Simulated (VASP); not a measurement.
VASP runs on HfS2 (space group P-3m1) share one base input (HSE06 screened hybrid, plane waves, VASP's PBE PAW potentials (set 64)) and change the settings named in each case.

File KPOINTS:
```
Automatic mesh
0
Gamma
7 7 4
0 0 0
```

INCAR:
```
# general
SYSTEM    =  HfS2
PREC      =  Accurate
ENCUT     =  300
LREAL     =  .False.
LASPH     =  .True.
ISYM      =  3

# electronic loop
EDIFF     =  1E-6
NELM      =  100
ALGO      =  Normal
LMAXMIX   =  6

# smearing
ISMEAR    =  0
SIGMA     =  0.01

# functional
GGA       =  PE
LHFCALC   =  .True.
AEXX      =  0.25
HFSCREEN  =  0.2
PRECFOCK  =  Fast

# ions
ISIF      =  2

# output
LWAVE     =  .False.
LCHARG    =  .False.
```

### POSCAR
```
HfS2
3.666230
  1.0000000000   0.0000000000   0.0000000000
 -0.5000000000   0.8660253176   0.0000000000
  0.0000000000   0.0000000000   1.6637706854
Hf S
1 2
Direct
  0.0000000000   0.0000000000   0.0000000000
  0.6666670000   0.3333330000   0.7639500000
  0.3333330000   0.6666670000   0.2360500000
```

POTCAR, in this order: Hf_pv S (PBE.64 set). Program: vasp_std.

| change | E(σ→0) (eV/atom) | pressure (GPa) |
|---|---|---|
| base run | -9.0030 | -2.58 |
| AEXX removed, HFSCREEN removed, ISYM removed, LHFCALC removed, PRECFOCK removed | -7.6332 | -0.97 |
| HFRCUT = -1, HFSCREEN removed | -9.6710 | -2.61 |
| KPOINTS 4×4×2 Γ-centred mesh | -8.9841 | -2.29 |
| KPOINTS 5×5×3 Γ-centred mesh | -8.9973 | -2.46 |
| KPOINTS 6×6×3 Γ-centred mesh | -9.0015 | -2.54 |
| ENCUT = 345 | -9.0047 | -2.35 |
| ENCUT = 210 | -8.9789 | -6.07 |
| KPOINTS 5×5×3 Γ-centred mesh | -8.9973 | -2.46 |
| EDIFF = 1E-10 | -9.0030 | -2.58 |
 Energies of different potentials or functionals have different zeros. At this cut-off the stress carries a Pulay error, which pulls relaxed volumes low.

The structure comes from a computed database's HfS2 entry; how it stands against other phases isn't given here. The cell was not relaxed at this level, and it may have been scaled.
